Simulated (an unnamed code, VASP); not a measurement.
## Cross-check of TiO2 between VASP and the unnamed code

Aim: how closely do two programs agree when they are given the same cell, functional and k mesh? The cell is taken from a series of runs on this material, whose earlier steps may have relaxed, scaled, displaced or heated it; both programs get it as it stands.

Calculated with the unnamed code; plane waves, with VASP 6.6.1 beside it; PBEsol, DFT+U.

**1. Starting point**

The cell holds 96 atoms: 32 Ti and 64 O. Cell: a = 10.904 Å, b = 10.904 Å, c = 12.987 Å, α = 53.4°, β = 53.4°, γ = 73.1°. It derives from TiO2 (TiO2 (P4_2/mnm)). Nearest the centre at fractional (0.438, 0.688, 0.438): O85 at 0.84 Å, Ti12 at 1.77 Å, Ti29 at 1.78 Å, O50 at 2.22 Å, O60 at 2.23 Å, O46 at 2.27 Å, O83 at 2.67 Å, O89 at 2.67 Å. The cell carries charge −1.

**2. The unnamed code: single point, PBEsol, DFT+U**

The unnamed code runs on its PAW soft_1 files.

A single point takes one fixed geometry, so differences don't come from the geometry; what else differs is listed under the comparison.

input.yaml

```yaml
crystal:
  lattice:
    - [0.0, 9.18332862, 5.87840906]
    - [9.18332862, 0.0, 5.87840906]
    - [9.18332862, 9.18332862, 0.0]
  atoms:
    - { symbol: Ti, position: [-0.000294, -0.000433, 0.000398] }
    - { symbol: Ti, position: [0.249395, 0.249223, 0.250724] }
[... 1 atom line left out ...]
    - { symbol: Ti, position: [0.374777, 0.374776, 0.375302] }
[... 1 atom line left out ...]
    - { symbol: O, position: [0.250238, 0.24923, 0.402646] }
[... 1 atom line left out ...]
    - { symbol: O, position: [0.250221, 0.249246, 0.09795] }
[... 1 atom line left out ...]
    - { symbol: O, position: [0.277149, 0.472394, 0.125262] }
[... 1 atom line left out ...]
    - { symbol: O, position: [0.472239, 0.277914, 0.124951] }
[... 1 atom line left out ...]
    - { symbol: Ti, position: [0.250397, 0.250278, 0.749692] }
    - { symbol: Ti, position: [0.124842, 0.124577, 0.625193] }
[... 1 atom line left out ...]
    - { symbol: O, position: [0.000121, -0.000877, 0.652804] }
[... 1 atom line left out ...]
    - { symbol: O, position: [-0.000302, -9.6e-05, 0.847646] }
[... 1 atom line left out ...]
    - { symbol: O, position: [0.026649, 0.221788, 0.875818] }
[... 4 atom lines left out ...]
    - { symbol: Ti, position: [0.249515, 0.749404, 0.251623] }
    - { symbol: Ti, position: [0.124978, 0.625155, 0.124961] }
[... 1 atom line left out ...]
    - { symbol: O, position: [0.000627, 0.499187, 0.152396] }
[... 1 atom line left out ...]
    - { symbol: O, position: [0.000589, 0.499208, 0.34786] }
[... 7 atom lines left out ...]
    - { symbol: Ti, position: [0.126136, 0.624977, 0.624465] }
[... 2 atom lines left out ...]
    - { symbol: O, position: [0.249998, 0.749273, 0.902849] }
[... 1 atom line left out ...]
    - { symbol: O, position: [0.245065, 0.745155, 0.604868] }
[... 1 atom line left out ...]
    - { symbol: O, position: [0.276984, 0.972245, 0.62551] }
[... 1 atom line left out ...]
    - { symbol: O, position: [0.472371, 0.777066, 0.625034] }
[... 1 atom line left out ...]
    - { symbol: Ti, position: [0.749672, 0.249763, 0.250247] }
[... 2 atom lines left out ...]
    - { symbol: O, position: [0.503908, 0.005282, 0.145332] }
    - { symbol: O, position: [0.749849, 0.249758, 0.402659] }
    - { symbol: O, position: [0.503864, 0.005337, 0.345538] }
    - { symbol: O, position: [0.750102, 0.250822, 0.097692] }
    - { symbol: O, position: [0.527317, 0.223155, 0.376283] }
[... 1 atom line left out ...]
    - { symbol: O, position: [0.723222, 0.027438, 0.3758] }
    - { symbol: O, position: [0.972457, 0.276776, 0.125959] }
    - { symbol: Ti, position: [0.499904, -9.1e-05, 0.499153] }
    - { symbol: Ti, position: [0.749659, 0.249776, 0.750393] }
    - { symbol: Ti, position: [0.623595, 0.124778, 0.625854] }
    - { symbol: Ti, position: [0.874753, 0.374572, 0.875372] }
    - { symbol: O, position: [0.500102, -0.001326, 0.653065] }
[... 1 atom line left out ...]
    - { symbol: O, position: [0.500084, -0.001316, 0.848229] }
[... 2 atom lines left out ...]
    - { symbol: O, position: [0.776851, 0.472593, 0.624421] }
[... 10 atom lines left out ...]
    - { symbol: O, position: [0.529685, 0.725169, 0.372665] }
    - { symbol: O, position: [0.778046, 0.972881, 0.12457] }
    - { symbol: O, position: [0.726617, 0.528229, 0.37255] }
    - { symbol: O, position: [0.973037, 0.777282, 0.124871] }
    - { symbol: Ti, position: [0.499749, 0.499925, 0.500196] }
    - { symbol: Ti, position: [0.749876, 0.75002, 0.750087] }
    - { symbol: Ti, position: [0.624455, 0.624725, 0.625303] }
    - { symbol: Ti, position: [0.87465, 0.87466, 0.875341] }
    - { symbol: O, position: [0.499139, 0.500103, 0.653545] }
[... 1 atom line left out ...]
    - { symbol: O, position: [0.499901, 0.499705, 0.847919] }
[... 4 atom lines left out ...]
    - { symbol: O, position: [0.971414, 0.777268, 0.625666] }
total_charge: -1
basis:
  ecutwfc: 420
  xc_grid: 2
hamiltonian:
  xc: pbesol
  hubbard:
    sites: [{ species: Ti, l: d, u_eff: 5.0 }]
    projectors: ortho-atomic
  pseudopotentials: { kind: paw, paw: { folder: soft_1 }, xc_functional: pbe }
kpoints:
  mp_grid: { grid: [1, 1, 1] }
magnetization:
  spin_polarized: true
  initial_magnetization: 1
  spin_locking: { lock_magnetization: hard }
scf:
  occupations: { method: fermi_dirac, width: 0.01 }
  max_iter: 120
  lower_state_search: "off"
output:
  forces: true
  eigenvalues: true
  eigenstates: { localisation: true }
checkpoint:
  read: "../B.x0750.run"
  write: "../B.x0625.run"
  compress: false
  write_wavefunctions: true
  write_every: 100000
```

On the command line:

```
dft run input.yaml --threads 32 --pin off --max-ram 84787MiB --backend cuda --events-out ev --progress --plain --runs-dir out --max-vram 78GiB
```

Numbers of over 12 decimals in the logs are rounded to 6 here.

What it wrote:

```text
Warning: checkpoint.read: the run can stay near the saved state's solution: 96 site(s) moved relative to the saved geometry (max |Δs| = 1.625e-3 fractional); the SCF starts from the saved state under `checkpoint.density_extrapolation: transplant`, in force with no word given; its orbitals are not used off its sites. A run without `checkpoint.read` takes nothing of the state. A lower free energy from it at the same po
Engine: dft, aarch64-unknown-linux-gnu
Pseudopotentials: kind: paw
Pseudopotential: Ti, paw, valence charge 12, recommended cutoff 420 eV (normal), soft_1/Ti.paw
Pseudopotential: O, paw, valence charge 6, recommended cutoff 420 eV (normal), soft_1/O.paw
Functional definition: PBEsol
  exchange = pbesol_x
  correlation = pbesol_c
device memory: the entry about to start is reckoned to put 6.8 GiB on a device that reports 142.9 GiB free (of which the cap on the GPU budget leaves the run 78.0 GiB)
GPU FFT provider: cuFFT
GPU libraries: cuBLAS 13.8.1, cuFFT 12.4.0, cuSOLVER 12.3.2
GPU matrix products: emulated (plane waves: as basis.precision tells), large ones in fixed point in workspaces of 1.00 GiB
Crystal: 96 atoms, lattice volume = 991.494 Å³
Basis set: ecut = 420 eV, 19359 PW (Γ), exchange–correlation on 150×150×180 points (8 copies of the dense FFT grid, shifted against one another)
Bands: 481, of which v1, the nominal top of the filled ones, is band 385 counted from 1 (384 counted from 0)
Symmetry: 1 space group operations
Space group: P1 (ITA 1), of the structure as read, at distance tolerance 1.0e-4 Å
Magnetic group: BNS 1.1 (UNI 1), of the structure as read, at distance tolerance 1.0e-4 Å
k-points: 1
Non-local potential: Ti, projectors of the file, l = 0: 3, l = 1: 2, l = 2: 3, l = 3: 1
Non-local potential: O, projectors of the file, l = 0: 2, l = 1: 2, l = 2: 1
PAW form: soft (Blöchl's): semilocal exchange-correlation on the pseudo side does not see the compensation charge
PAW frozen core: Ti, regenerated for the run's functional, and the local potential with it (the file was generated under x = pbe(κ = 0.804, μ = 0.219515), c = pbe(β = 0.066725))
PAW frozen core: O, regenerated for the run's functional, and the local potential with it (the file was generated under x = pbe(κ = 0.804, μ = 0.219515), c = pbe(β = 0.066725))
PAW one-centre angular grid: Ti, 590 points (default); XC on 64 Gauss nodes
PAW one-centre angular grid: O, 110 points (default); XC on 64 Gauss nodes
Initial density: read from a saved state, or passed on in memory by an earlier SCF of this step, an earlier step, the calling program or the single point that the run made first, carried with its atoms to this geometry
Starting moments: Σ|m| = 1 μB on 1 of 96 sites; this step starts from the density that it was given
Initial wavefunctions: pseudopotential atomic-orbital guess
GPU buffer pool allocated for 506250 grid points (all kernels)
GPU transforms: local potential and band sums: pruned to the plane-wave sphere, on 75×75×90
Functional: x = pbesol(κ = 0.804, μ = 0.123457), c = pbesol(β = 0.046)
iter 1 solved again at ethr=1.60e-6 eV; its pass at ethr=3.10e-3 eV (dr2=1.23e-2 eV) is discarded
SCF iter   1: F=—  HF=-115049.761314 eV  |Δ(HF+E_count)|=         —  Δρ=3.87e-4 (↑3.79e-4 ↓3.87e-4)  dr2=1.24e-2  dr2_m=2.63e-5  M=1.000 μB ∫|m|=1.182 μB  Hψ=5791
preconditioner: auto → Resta (q_TF=auto, 2.615 Å⁻¹)  ε∞=8.2  [insulator: Δε(μ)=1.433 eV  Ē_g=9.951 eV  σ=0.010 eV  W_gap=1.00  n_scr=296 (ndim 8)  ℏωp=26.7 eV  f_vac=0.012  D(μ)=0.00/eV (n_scr^D=0)  ε∞_Penn≈8.2]
spin=Collinear: Resta preconditioning applied to the charge; magnetization (m = ρ↑ − ρ↓) channel mixes plain (no charge-response kernel on spin).
SCF iter   2: F=—  HF=-115049.765130 eV  |Δ(HF+E_count)|=   3.82e-3  Δρ=2.53e-4 (↑2.45e-4 ↓2.53e-4)  dr2=5.19e-3  dr2_m=2.44e-5  M=1.000 μB ∫|m|=1.182 μB  Hψ=1433
SCF iter   3: F=—  HF=-115049.759027 eV  |Δ(HF+E_count)|=   6.10e-3  Δρ=9.54e-5 (↑9.54e-5 ↓8.08e-5)  dr2=3.84e-4  dr2_m=1.17e-5  M=1.000 μB ∫|m|=1.184 μB  Hψ=1531
SCF iter   4: F=—  HF=-115049.758966 eV  |Δ(HF+E_count)|=   6.15e-5  Δρ=4.76e-5 (↑4.76e-5 ↓4.05e-5)  dr2=7.84e-5  dr2_m=1.61e-6  M=1.000 μB ∫|m|=1.186 μB  Hψ=1731
SCF iter   5: F=—  HF=-115049.763969 eV  |Δ(HF+E_count)|=   5.00e-3  Δρ=1.58e-5 (↑1.58e-5 ↓1.35e-5)  dr2=6.82e-6  dr2_m=3.94e-7  M=1.000 μB ∫|m|=1.187 μB  Hψ=1730
SCF iter   6: F=—  HF=-115049.763970 eV  |Δ(HF+E_count)|=   9.03e-7  Δρ=6.13e-6 (↑6.13e-6 ↓5.19e-6)  dr2=1.20e-6  dr2_m=5.21e-8  M=1.000 μB ∫|m|=1.188 μB  Hψ=1669
SCF iter   7: F=—  HF=-115049.763970 eV  |Δ(HF+E_count)|=   2.34e-7  Δρ=3.67e-6 (↑3.67e-6 ↓2.86e-6)  dr2=3.34e-7  dr2_m=1.77e-8  M=1.000 μB ∫|m|=1.189 μB  Hψ=1729
iter 8 did not close the SCF: its close was put off for a magnetic moment that had not settled (scf_convergence_deferred on its scf_iter line)
SCF iter   8: F=-115049.763970 eV  HF=-115049.763970 eV  |Δ(HF+E_count)|=   1.21e-7  Δρ=2.42e-6 (↑2.42e-6 ↓1.58e-6)  dr2=9.36e-8  dr2_m=7.96e-9  M=1.000 μB ∫|m|=1.189 μB  Hψ=2874
[...]
SCF iter   9: F=-115049.763970 eV  HF=-115049.763970 eV  |Δ(HF+E_count)|=   9.48e-8  Δρ=1.86e-6 (↑1.86e-6 ↓9.32e-7)  dr2=4.68e-8  dr2_m=5.97e-9  M=1.000 μB ∫|m|=1.189 μB  Hψ=2671
iter 10 did not close the SCF: its close was put off for a magnetic moment that had not settled (scf_convergence_deferred on its scf_iter line)
SCF iter  10: F=-115049.763970 eV  HF=-115049.763970 eV  |Δ(HF+E_count)|=   1.30e-7  Δρ=1.67e-6 (↑1.67e-6 ↓8.79e-7)  dr2=3.35e-8  dr2_m=5.00e-9  M=1.000 μB ∫|m|=1.189 μB  Hψ=2850
iter 11 did not close the SCF: its close was put off for a magnetic moment that had not settled (scf_convergence_deferred on its scf_iter line)
SCF iter  11: F=-115049.763970 eV  HF=-115049.763970 eV  |Δ(HF+E_count)|=   6.02e-8  Δρ=1.56e-6 (↑1.56e-6 ↓6.61e-7)  dr2=2.21e-8  dr2_m=4.59e-9  M=1.000 μB ∫|m|=1.189 μB  Hψ=2670
iter 12 did not close the SCF: its close was put off for a magnetic moment that had not settled (scf_convergence_deferred on its scf_iter line)
SCF iter  12: F=-115049.763970 eV  HF=-115049.763970 eV  |Δ(HF+E_count)|=   1.25e-7  Δρ=1.30e-6 (↑1.30e-6 ↓2.41e-7)  dr2=8.10e-9  dr2_m=3.89e-9  M=1.000 μB ∫|m|=1.189 μB  Hψ=2834
iter 13 did not close the SCF: its close was put off for a magnetic moment that had not settled (scf_convergence_deferred on its scf_iter line)
SCF iter  13: F=-115049.763971 eV  HF=-115049.763971 eV  |Δ(HF+E_count)|=   2.37e-7  Δρ=1.17e-6 (↑1.17e-6 ↓5.18e-7)  dr2=1.40e-8  dr2_m=2.58e-9  M=1.000 μB ∫|m|=1.189 μB  Hψ=3478
SCF iter  14: F=-115049.763971 eV  HF=-115049.763971 eV  |Δ(HF+E_count)|=   4.10e-7  Δρ=8.22e-7 (↑8.22e-7 ↓7.05e-7)  dr2=1.67e-8  dr2_m=4.23e-10  M=1.000 μB ∫|m|=1.189 μB  Hψ=3601
SCF 1 converged in 14 iterations: F = -115049.763971 eV  dr2 = 1.67e-8
  greatest PAW one-centre occupation: 0.999 electrons in one spin orbital (limit 2), on the Ti atom at site 27 (counted from 0), in its partial waves of l = 0
SCF converged after 14 iterations
Stability checked in part: among states of this total moment the steps that led to this state did not find it unstable. No probe was made; neither looks for a lower state of another moment (fixed_total_moment; see scf.lower_state_search)
Magnetization: 1.0000 μB (385.0000 up, 384.0000 down)
Absolute magnetization: 1.1844 μB (∫|ρ↑−ρ↓|, with the PAW one-centre terms)
Spin contamination: 0.0054 ħ² per cell (⟨S²⟩ above its minimum at these occupations)
Per-site moments (μB) at R_I (Å): [(3.539460821995841e-5, 0.797119), (-0.000133473, 0.794003), (0.000132436, 0.798803), (5.6494033436966186e-5, 0.797260), (-3.769695476915775e-5, 0.800024), (-3.7459769486993657e-5, 0.800370), (-3.592026731526333e-5, 0.800320), (-3.740535369871446e-5, 0.800363), (-0.000139955,
Free energy (F): -115049.763971 eV
Harris-Foulkes:  -115049.763971 eV  (|F-HF|=1.13e-8)
Internal energy: -115049.763971 eV  (E = F + TS)
E sigma→0 (E₀):  -115049.763971 eV
Fermi energy:    11.189874 (↑ 11.192760, ↓ 10.693025) eV
--- Per-component energies (eV) ---
  E_band       = -6272.778622
  E_kinetic    = 19712.627410
  E_local      = -50763.975353  (includes V_loc(G=0)·N_el)
  E_nonlocal   = 5196.607578
  E_hartree    = 19088.913367
  E_xc         = -8260.683171
  E_vxc        = -10509.089721  (∫ρ·V_xc dr)
  E_hubbard    = 124.576701  (on-site DFT+U / exact-exchange correction)
  E_vhub       = 84.316286  (the Hubbard potential's part of the band-sum identity)
  E_paw        = -42503.029497  (= ΣΔE_a)
  E_vpaw       = -8171.138277  (= ΣTr[D̂ρ^β])
  E_aug_tail   = 0.047255  (compensation charges beyond the density's cutoff)
  E_ewald      = -57651.566993
  E_core_change = 6.718731  (= ΣΔE_core)
  E_smearing   = -0.000000  (= −TS)
  E_closure    = 0.000000  (closes the sum)
  E_deformation_potential = -18.952576  (in the stress; not in F)
  Σ components = -115049.763971   (vs F -115049.763971, Δ=0.00e0)
--- Forces (eV/Å), atoms counted from 1 ---
  atom   1  Ti     0.03735439    -0.03746646    -0.06833616
  atom   2  Ti    -0.16233571     0.16219266    -0.10512976
  atom   3  Ti     0.00372609     0.11577650    -0.07074310
  atom   4  Ti    -0.18145682    -0.17964061    -0.21133368
  atom   5  O     -0.01999957    -0.02006310     0.00442892
  atom   6  O      0.08156252     0.04963966     0.05423955
  [... 90 more lines of this table ...]
  max |Σ_I F_I| component: 8.27e-6 eV/Å
--- Band table (eV) ---
  k-point 0 ↑: bands = ["-48.8512", "-48.5103", "-48.5040", "-48.5022", "-48.4820", "-48.4817", "-48.4653", "-48.4574", "-48.4569", "-48.4530", "-48.4341", "-48.4336", "-48.4328", "-48.4319", "-48.431
  k-point 0 ↓: bands = ["-48.8513", "-48.5102", "-48.5038", "-48.5020", "-48.4818", "-48.4816", "-48.4654", "-48.4573", "-48.4567", "-48.4517", "-48.4336", "-48.4332", "-48.4317", "-48.4316", "-48.430
Occupation matrices written to <dir>
```

Run time: 3 s. Hardware: 1 × NVIDIA GB200 (shared by up to 2 runs) with 32 threads of Arm Neoverse V2, shared host; peak memory 1.4 GiB.

The column dr2 measures how far the density is from self-consistency, as an energy; F and HF (Harris–Foulkes) agree once it is small.

(Part 1 of 2 ends here.)

[Lines on the potential files, build, host, timing and source positions are cut from VASP's logs without a mark.]

[Logs are printed without paths, hosts, clocks, repeated set-up lines and the standing remarks that a program may print on its own settings, such as how far it seeks lower states.]

[Hosts, paths, dates, database ids (printed as entryN), source tags and the programs' standing remarks are cut or masked in the printed files.]

[VASP runs that did not converge can be left out without a line of their own.]
